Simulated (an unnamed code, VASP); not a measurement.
# AgOs2 (Os-Ag-Os stack, (100) layers) in two plane-wave programs

Wanted: the spread between two codes on one cell, functional and k mesh. The cell is taken from a series of runs on this material, whose earlier steps may have relaxed, scaled, displaced or heated it; both programs get it as it stands.

Method: plane waves, with VASP 6.6.1 beside it; PBE, in the unnamed code.

**1. The structure**

The cell holds 3 atoms: 2 Os and 1 Ag. Cell: a = 2.537 Å, b = 2.537 Å, c = 33.230 Å, α = 90.0°, β = 90.0°, γ = 90.0°. It derives from AgOs2. Vacuum lies along c.

Structure file:

```
Os Ag
1.0
     2.53718    0.00000    0.00000
     0.00000    2.53718    0.00000
     0.00000    0.00000   33.22956
Os Ag
2 1
Direct
  0.00000 0.00000 0.15543
  0.00000 0.00000 0.29869
  0.50000 0.50000 0.22706
```

**2. VASP: zone-centre phonons, PBE**

Second derivatives magnify differences that forces hide, and they need a tight electronic threshold.

Lines of VASP's logs that name or quote its potential files are left out.

File INCAR:

```
SYSTEM = AgOs2
PREC = Accurate
ENCUT = 600
EDIFF = 1E-08
NELM = 120
ISMEAR = -1
SIGMA = 0.1
LREAL = .FALSE.
ALGO = Normal
GGA = PE
NBANDS = 19
LASPH = .TRUE.
LORBIT = 11
LWAVE = .FALSE.
LCHARG = .FALSE.
ISIF = 2
IBRION = 8
GGA_COMPAT = .FALSE.
NELMDL = -8
KPAR = 2
```

File POSCAR:

```
AgOs2
1.0
    2.5371816509      0.0000000000      0.0000000000
    0.0000000000      2.5371816509      0.0000000000
    0.0000000000      0.0000000000     33.2295616879
Os Ag
2 1
Direct
    0.0000000000      0.0000000000      0.1554272249
    0.0000000000      0.0000000000      0.2986864988
    0.5000000000      0.5000000000      0.2270568619
```

File KPOINTS:

```
Automatic mesh
0
Gamma
16 16 1
0 0 0
```

PAW data sets: Os and Ag (PBE family, release 64).

On the command line:

```console
$ mpirun -np 2 vasp_std
```

Numbers of over 12 decimals in the logs are rounded to 6 here.

What it wrote:

```text
[banner, memory and clock lines left out]
running    2 mpi-ranks, on    1 nodes
 distrk:  each k-point on    1 cores,    2 groups
 distr:  one band on    1 cores,    1 groups

 POSCAR found type information on POSCAR OsAg
 POSCAR found :  2 types and       3 ions
 LDA part: xc-table for (Slater+PW92), standard interpolation
 POSCAR, INCAR and KPOINTS ok, starting setup
 FFT: planning ... GRIDC
 FFT: planning ... GRID_SOFT
 FFT: planning ... GRID
 WAVECAR not read
 entering main loop
       N       E                     dE             d eps       ncg     rms          rms(c)
DAV:   1     0.192964391876E+03    0.19296E+03   -0.10769E+04  1710   0.120E+03
DAV:   2    -0.781595772754E+01   -0.20078E+03   -0.18929E+03  2505   0.291E+02
DAV:   3    -0.214122155416E+02   -0.13596E+02   -0.13043E+02  2052   0.737E+01
DAV:   4    -0.217480955239E+02   -0.33588E+00   -0.32656E+00  2211   0.126E+01
DAV:   5    -0.217555096267E+02   -0.74141E-02   -0.72972E-02  2221   0.149E+00
DAV:   6    -0.217556677952E+02   -0.15817E-03   -0.15807E-03  2323   0.182E-01
DAV:   7    -0.217556709697E+02   -0.31745E-05   -0.31734E-05  2270   0.227E-02
DAV:   8    -0.217556710935E+02   -0.12382E-06   -0.12383E-06  2278   0.357E-03    0.171E+01
DAV:   9    -0.206371836693E+02    0.11185E+01   -0.27240E+00  1995   0.159E+01    0.956E+00
DAV:  10    -0.205106119172E+02    0.12657E+00   -0.98581E-01  2357   0.916E+00    0.113E+00
DAV:  11    -0.204700390892E+02    0.40573E-01   -0.34042E-01  2099   0.819E+00    0.176E+00
DAV:  12    -0.204613959058E+02    0.86432E-02   -0.40969E-02  1872   0.250E+00    0.187E-01
DAV:  13    -0.204608460362E+02    0.54987E-03   -0.41694E-03  2083   0.743E-01    0.845E-02
DAV:  14    -0.204609104394E+02   -0.64403E-04   -0.64483E-04  1949   0.247E-01    0.482E-02
[...]
DAV:  25    -0.204609383719E+02   -0.34904E-06   -0.41552E-09  1174   0.285E-04    0.282E-04
DAV:  26    -0.204609386353E+02   -0.26343E-06   -0.72528E-09  1232   0.295E-04    0.156E-04
DAV:  27    -0.204609387982E+02   -0.16290E-06   -0.23329E-09  1120   0.154E-04    0.794E-05
DAV:  28    -0.204609389059E+02   -0.10764E-06   -0.20091E-09  1128   0.126E-04    0.154E-05
DAV:  29    -0.204609389601E+02   -0.54257E-07   -0.86713E-10  1148   0.967E-05    0.170E-05
DAV:  30    -0.204609389769E+02   -0.16809E-07   -0.16622E-10  1061   0.435E-05    0.101E-05
DAV:  31    -0.204609389901E+02   -0.13161E-07   -0.15010E-10  1079   0.346E-05    0.149E-05
DAV:  32    -0.204609389923E+02   -0.21662E-08    0.29638E-11  1029   0.162E-05
   1 F= -.20460939E+02 E0= -.20393486E+02  d E =-.134906E+00
 Linear response reoptimize wavefunctions to high precision
DAV:   1    -0.204609389936E+02   -0.13115E-08    0.63683E-11  1020   0.112E-05
DAV:   2    -0.204609389936E+02    0.10914E-10    0.66922E-11   918   0.440E-06
 Linear response DOF=           4
 Linear response progress:
  Degree of freedom:   1/  4
       N       E                     dE             d eps       ncg     rms          rms(c)
RMM:   1    -0.191629104687E+00   -0.19163E+00   -0.98103E-02  4922   0.219E+00
RMM:   2    -0.191379492223E+00    0.24961E-03   -0.13333E-03  4585   0.259E-01    0.140E-01
RMM:   3    -0.190428926754E+00    0.95057E-03   -0.32111E-04  4491   0.100E-01    0.802E-02
RMM:   4    -0.190178380628E+00    0.25055E-03   -0.47158E-04  4807   0.125E-01    0.149E-01
RMM:   5    -0.189778288947E+00    0.40009E-03   -0.53922E-05  4808   0.409E-02    0.103E-02
RMM:   6    -0.189790543811E+00   -0.12255E-04   -0.43697E-06  4491   0.141E-02    0.210E-03
RMM:   7    -0.189786098885E+00    0.44449E-05   -0.27369E-07  4918   0.284E-03    0.135E-03
RMM:   8    -0.189778576316E+00    0.75226E-05   -0.13681E-08  4945   0.681E-04    0.323E-04
RMM:   9    -0.189776076048E+00    0.25003E-05    0.14150E-10  4931   0.257E-04    0.102E-04
RMM:  10    -0.189776026827E+00    0.49221E-07    0.64048E-10  4918   0.830E-05    0.137E-05
RMM:  11    -0.189776067527E+00   -0.40700E-07   -0.20374E-10  5034   0.294E-05    0.709E-06
RMM:  12    -0.189776081567E+00   -0.14039E-07   -0.30431E-11  5107   0.159E-05    0.272E-06
RMM:  13    -0.189776093697E+00   -0.12130E-07   -0.59319E-11  4359   0.119E-05    0.145E-06
RMM:  14    -0.189776101931E+00   -0.82346E-08   -0.74089E-10  3843   0.112E-05    0.631E-07
 first order change of Fermi-energy  -0.14672E-02
 force on displaced ion       1 direction 1 :  -0.655   0.000   0.000
 Linear response progress:
  Degree of freedom:   2/  4
       N       E                     dE             d eps       ncg     rms          rms(c)
RMM:   1    -0.295198730342E+00   -0.29520E+00   -0.11364E-01  2684   0.229E+00
RMM:   2    -0.293127456777E+00    0.20713E-02   -0.15110E-03  2535   0.310E-01    0.180E-01
RMM:   3    -0.292954677691E+00    0.17278E-03   -0.55564E-04  2488   0.137E-01    0.144E-01
RMM:   4    -0.295690185628E+00   -0.27355E-02   -0.53766E-04  2780   0.121E-01    0.420E-01
RMM:   5    -0.293017312457E+00    0.26729E-02   -0.59220E-04  2772   0.135E-01    0.289E-02
RMM:   6    -0.293055453969E+00   -0.38142E-04   -0.48497E-05  2615   0.524E-02    0.186E-02
RMM:   7    -0.293034743552E+00    0.20710E-04   -0.24400E-06  2627   0.891E-03    0.550E-03
RMM:   8    -0.293000768050E+00    0.33976E-04   -0.44597E-07  2659   0.443E-03    0.128E-03
RMM:   9    -0.292989885202E+00    0.10883E-04   -0.33485E-08  2757   0.111E-03    0.355E-04
RMM:  10    -0.292987149804E+00    0.27354E-05   -0.37858E-09  2747   0.342E-04    0.156E-04
RMM:  11    -0.292984749898E+00    0.23999E-05   -0.22118E-09  2736   0.203E-04    0.643E-05
RMM:  12    -0.292984398672E+00    0.35123E-06   -0.75741E-10  2801   0.788E-05    0.414E-05
RMM:  13    -0.292983825411E+00    0.57326E-06   -0.24543E-09  2825   0.115E-04    0.228E-05
RMM:  14    -0.292983690640E+00    0.13477E-06    0.13356E-09  2900   0.768E-05    0.142E-05
RMM:  15    -0.292983614021E+00    0.76619E-07    0.99675E-09  2812   0.389E-05    0.854E-06
RMM:  16    -0.292983589976E+00    0.24046E-07    0.67289E-09  2965   0.493E-05    0.376E-06
RMM:  17    -0.292983601127E+00   -0.11152E-07    0.48794E-09  2555   0.262E-05    0.228E-06
RMM:  18    -0.292983590788E+00    0.10340E-07   -0.19653E-09  2604   0.254E-05    0.105E-06
RMM:  19    -0.292983594647E+00   -0.38593E-08   -0.17050E-09  2392   0.156E-05    0.798E-07
 first order change of Fermi-energy   0.11134E+00
 force on displaced ion       1 direction 3 :  -0.000   0.000  -3.760
 Linear response progress:
  Degree of freedom:   3/  4
       N       E                     dE             d eps       ncg     rms          rms(c)
RMM:   1    -0.283796560501E+00   -0.28380E+00   -0.19845E-01  5221   0.331E+00
RMM:   2    -0.282088000013E+00    0.17086E-02   -0.17720E-03  4619   0.380E-01    0.806E-02
RMM:   3    -0.281660522423E+00    0.42748E-03   -0.18134E-04  4552   0.831E-02    0.431E-02
RMM:   4    -0.281344541438E+00    0.31598E-03   -0.27314E-04  4603   0.926E-02    0.835E-03
RMM:   5    -0.281285120735E+00    0.59421E-04   -0.77633E-06  4579   0.185E-02    0.365E-03
RMM:   6    -0.281243023150E+00    0.42098E-04   -0.20118E-06  4632   0.804E-03    0.770E-04
RMM:   7    -0.281235017041E+00    0.80061E-05   -0.50955E-08  4843   0.151E-03    0.229E-04
RMM:   8    -0.281232535412E+00    0.24816E-05   -0.47918E-09  4854   0.327E-04    0.713E-05
RMM:   9    -0.281231245729E+00    0.12897E-05   -0.83408E-10  4821   0.116E-04    0.161E-05
RMM:  10    -0.281231166375E+00    0.79355E-07   -0.56413E-10  4905   0.316E-05    0.404E-06
RMM:  11    -0.281231165621E+00    0.75412E-09   -0.68373E-10  4550   0.989E-06    0.241E-06
 first order change of Fermi-energy   0.78914E-03
 force on displaced ion       3 direction 1 :  -1.558   0.000   0.000
 Linear response progress:
  Degree of freedom:   4/  4
       N       E                     dE             d eps       ncg     rms          rms(c)
RMM:   1    -0.353629346462E+00   -0.35363E+00   -0.20711E-01  3073   0.353E+00
RMM:   2    -0.348988570970E+00    0.46408E-02   -0.32295E-03  2525   0.486E-01    0.178E-01
RMM:   3    -0.352823354274E+00   -0.38348E-02   -0.80223E-04  2630   0.168E-01    0.462E-01
RMM:   4    -0.349862526861E+00    0.29608E-02   -0.12155E-03  2668   0.186E-01    0.285E-01
RMM:   5    -0.348777323725E+00    0.10852E-02   -0.27338E-04  2561   0.111E-01    0.273E-02
RMM:   6    -0.348754089570E+00    0.23234E-04   -0.13397E-05  2400   0.273E-02    0.503E-03
RMM:   7    -0.348731801819E+00    0.22288E-04   -0.27654E-06  2613   0.105E-02    0.228E-03
RMM:   8    -0.348718867423E+00    0.12934E-04   -0.15024E-07  2626   0.248E-03    0.878E-04
RMM:   9    -0.348711710374E+00    0.71570E-05   -0.20994E-08  2723   0.727E-04    0.179E-04
RMM:  10    -0.348710711509E+00    0.99887E-06   -0.10223E-09  2739   0.168E-04    0.471E-05
RMM:  11    -0.348710281475E+00    0.43003E-06    0.10523E-09  2713   0.710E-05    0.239E-05
RMM:  12    -0.348710095453E+00    0.18602E-06    0.35884E-10  2788   0.612E-05    0.234E-05
RMM:  13    -0.348710028068E+00    0.67384E-07    0.14856E-09  2864   0.519E-05    0.181E-05
RMM:  14    -0.348710092232E+00   -0.64164E-07    0.22481E-09  2933   0.513E-05    0.993E-06
RMM:  15    -0.348710178274E+00   -0.86042E-07    0.91561E-09  2857   0.265E-05    0.551E-06
RMM:  16    -0.348710191613E+00   -0.13339E-07    0.10287E-08  2939   0.287E-05    0.207E-06
RMM:  17    -0.348710187362E+00    0.42512E-08    0.14187E-09  2418   0.137E-05    0.187E-06
 first order change of Fermi-energy   0.63236E-03
 force on displaced ion       3 direction 3 :  -0.000  -0.000  -7.253
 Linear response finished
```

Parts of OUTCAR (step 2):

```text
ion  position               nearest neighbor table
   1  0.000  0.000  0.155-   3 2.98   3 2.98   3 2.98   3 2.98
   2  0.000  0.000  0.299-   3 2.98   3 2.98   3 2.98   3 2.98
   3  0.500  0.500  0.227-   2 2.98   2 2.98   2 2.98   2 2.98   1 2.98   1 2.98   1 2.98   1 2.98

  LATTYP: Found a simple tetragonal cell.
 ALAT       =     2.5371816509
 C/A-ratio  =    13.0970368937

 Subroutine GETGRP returns: Found 16 space group operations
 (whereof  8 operations were pure point group operations)

The static configuration has the point symmetry C_4v.
 The point group associated with its full space group is D_4h.

 Found     45 irreducible k-points:

   k-points           NKPTS =     45   k-points in BZ     NKDIM =     45   number of bands    NBANDS=     19

   dimension x,y,z NGX =    20 NGY =   20 NGZ =  270
   dimension x,y,z NGXF=    40 NGYF=   40 NGZF=  540

   ENCUT  =  600.0 eV  44.10 Ry    6.64 a.u.   5.07  5.07 66.37*2*pi/ulx,y,z

   NELECT =      27.0000    total number of electrons

 k-points in reciprocal lattice and weights: Automatic mesh
   0.00000000  0.00000000  0.00000000       0.004
   0.06250000  0.00000000  0.00000000       0.016
   0.12500000  0.00000000  0.00000000       0.016
   0.18750000  0.00000000  0.00000000       0.016
   0.25000000  0.00000000  0.00000000       0.016
   0.31250000  0.00000000  0.00000000       0.016
   0.37500000  0.00000000  0.00000000       0.016
   0.43750000  0.00000000  0.00000000       0.016
   0.50000000  0.00000000  0.00000000       0.008
[...]
0.50000000  0.43750000  0.00000000       0.016
   0.50000000  0.50000000  0.00000000       0.004

 average (electrostatic) potential at core
       1 -54.9064       2 -54.9064       3 -82.0933

  Total        0.1562319      0.1562319      0.0047785      0.0000000      0.0000000      0.0000000
  in kB        1.1701800      1.1701800      0.0357913      0.0000000      0.0000000      0.0000000
  external PRESSURE =       0.7920504 kB  Pullay stress =       0.0000000 kB

  energy-cutoff  :      600.00
  volume of cell :      213.91
      direct lattice vectors                 reciprocal lattice vectors
     2.537181651  0.000000000  0.000000000     0.394138118  0.000000000  0.000000000
     0.000000000  2.537181651  0.000000000     0.000000000  0.394138118  0.000000000
     0.000000000  0.000000000 33.229561688     0.000000000  0.000000000  0.030093686

 POSITION                                       TOTAL-FORCE (eV/Angst)
 -----------------------------------------------------------------------------------
      0.00000      0.00000      5.16478        -0.000000      0.000000     -0.004818
      0.00000      0.00000      9.92522         0.000000      0.000000      0.004818
      1.26859      1.26859      7.54500         0.000000      0.000000      0.000000
 -----------------------------------------------------------------------------------
    total drift:                               -0.000000     -0.000000     -0.000003

 Eigenvectors and eigenvalues of the dynamical matrix
 ----------------------------------------------------

   1 f  =    4.595300 THz    28.873121 2PiTHz  153.282706 cm-1    19.004625 meV
             X         Y         Z           dx          dy          dz
      0.000000  0.000000  5.164779    -0.000000    0.000000   -0.333010
      0.000000  0.000000  9.925221    -0.000000    0.000000   -0.333010
      1.268591  1.268591  7.545000    -0.000000    0.000000    0.882161

   2 f  =    2.231430 THz    14.020489 2PiTHz   74.432495 cm-1     9.228449 meV
             X         Y         Z           dx          dy          dz
      0.000000  0.000000  5.164779     0.000000   -0.000000    0.707107
      0.000000  0.000000  9.925221     0.000000   -0.000000   -0.707107
      1.268591  1.268591  7.545000    -0.000000    0.000000    0.000000

   3 f  =    2.131522 THz    13.392750 2PiTHz   71.099931 cm-1     8.815264 meV
             X         Y         Z           dx          dy          dz
      0.000000  0.000000  5.164779    -0.211430   -0.258318   -0.000000
      0.000000  0.000000  9.925221    -0.211430   -0.258318    0.000000
      1.268591  1.268591  7.545000     0.558358    0.682184    0.000000

   4 f  =    2.131522 THz    13.392750 2PiTHz   71.099931 cm-1     8.815264 meV
             X         Y         Z           dx          dy          dz
      0.000000  0.000000  5.164779     0.258318   -0.211430   -0.000000
      0.000000  0.000000  9.925221     0.258318   -0.211430    0.000000
      1.268591  1.268591  7.545000    -0.682184    0.558358    0.000000

   5 f  =    0.818634 THz     5.143627 2PiTHz   27.306681 cm-1     3.385595 meV
             X         Y         Z           dx          dy          dz
      0.000000  0.000000  5.164779     0.705996    0.039622   -0.000000
      0.000000  0.000000  9.925221    -0.705996   -0.039622    0.000000
      1.268591  1.268591  7.545000    -0.000000   -0.000000    0.000000

   6 f  =    0.818634 THz     5.143627 2PiTHz   27.306681 cm-1     3.385595 meV
             X         Y         Z           dx          dy          dz
      0.000000  0.000000  5.164779     0.039622   -0.705996   -0.000000
      0.000000  0.000000  9.925221    -0.039622    0.705996    0.000000
      1.268591  1.268591  7.545000    -0.000000   -0.000000    0.000000

   7 f/i=    0.004824 THz     0.030310 2PiTHz    0.160910 cm-1     0.019950 meV
             X         Y         Z           dx          dy          dz
      0.000000  0.000000  5.164779     0.000000    0.000000    0.623782
      0.000000  0.000000  9.925221     0.000000    0.000000    0.623782
      1.268591  1.268591  7.545000     0.000000    0.000000    0.470947

   8 f/i=    0.004982 THz     0.031300 2PiTHz    0.166169 cm-1     0.020602 meV
             X         Y         Z           dx          dy          dz
      0.000000  0.000000  5.164779     0.506730    0.363034   -0.000000
      0.000000  0.000000  9.925221     0.506730    0.363034    0.000000
      1.268591  1.268591  7.545000     0.383761    0.274936    0.000000

   9 f/i=    0.004982 THz     0.031300 2PiTHz    0.166169 cm-1     0.020602 meV
             X         Y         Z           dx          dy          dz
      0.000000  0.000000  5.164779    -0.363034    0.506730   -0.000000
      0.000000  0.000000  9.925221    -0.363034    0.506730    0.000000
      1.268591  1.268591  7.545000    -0.274936    0.383761    0.000000

 ELASTIC MODULI CONTR FROM IONIC RELAXATION (kBar)
 Direction    XX          YY          ZZ          XY          YZ          ZX
 --------------------------------------------------------------------------------
 XX        -115.2151   -115.2151   -193.8745      0.0000      0.0000     -0.0000
 YY        -115.2151   -115.2151   -193.8745      0.0000      0.0000     -0.0000
 ZZ        -193.8745   -193.8745   -326.2363      0.0000      0.0000     -0.0000
 XY           0.0000      0.0000      0.0000      0.0000      0.0000      0.0000
 YZ           0.0000      0.0000      0.0000      0.0000   -182.4155     -0.0000
 ZX          -0.0000     -0.0000     -0.0000      0.0000     -0.0000    -75.1071
 --------------------------------------------------------------------------------
```

(Continued in part 2 of 2.)

[Lines on the potential files, build, host, timing and source positions are cut from VASP's logs without a mark.]

[Logs are printed without paths, hosts, clocks, repeated set-up lines and the standing remarks that a program may print on its own settings, such as how far it seeks lower states.]

[Hosts, paths, dates, database ids (printed as entryN), source tags and the programs' standing remarks are cut or masked in the printed files.]

[VASP runs that did not converge can be left out without a line of their own.]
